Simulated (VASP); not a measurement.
OSZICAR of a VASP run on NdB2 (a trial cell in the MoSi2 structure, space group I4/mmm):

**OSZICAR**
```
       N       E                     dE             d eps       ncg     rms          rms(c)
DAV:   1     0.856779494877E+02    0.85678E+02   -0.76816E+03  3024   0.125E+03
DAV:   2    -0.972878764198E+01   -0.95407E+02   -0.91753E+02  3608   0.252E+02
DAV:   3    -0.135644072758E+02   -0.38356E+01   -0.36902E+01  4692   0.435E+01
DAV:   4    -0.137087297933E+02   -0.14432E+00   -0.14396E+00  4068   0.779E+00
DAV:   5    -0.137128204360E+02   -0.40906E-02   -0.40898E-02  4344   0.119E+00    0.500E+00
DAV:   6    -0.135942667877E+02    0.11855E+00   -0.21757E-01  4244   0.339E+00    0.281E+00
DAV:   7    -0.135594751616E+02    0.34792E-01   -0.11682E-01  4760   0.281E+00    0.486E-01
DAV:   8    -0.135585107703E+02    0.96439E-03   -0.83125E-03  3556   0.640E-01
   1 F= -.13558511E+02 E0= -.13559070E+02  d E =0.167912E-02
```

Which electronic solver shows in the log?

It is blocked Davidson (ALGO = Normal, or the opening steps of other solvers). The INCAR had ALGO = Normal.

Can the final energy be trusted as converged?

The calculation finished and met its thresholds. It stopped with EDIFF = 1E-3, NELM = 100 (PBE GGA, plane waves, VASP's PBE PAW potentials (set 64)). The 4f electrons are frozen in the core of the lanthanide potential, so 4f levels, which can set the real gap, and their magnetism are missing.

The structure was generated: NdB2 was put into the MoSi2 type (I4/mmm), which need not be its known phase. The cell was not relaxed at this level. The run is one of a series of settings (EDIFF = 1E-3 against the base run), some of them coarse on purpose. The electron count is odd and the run is not spin-polarised, which forces a metal.
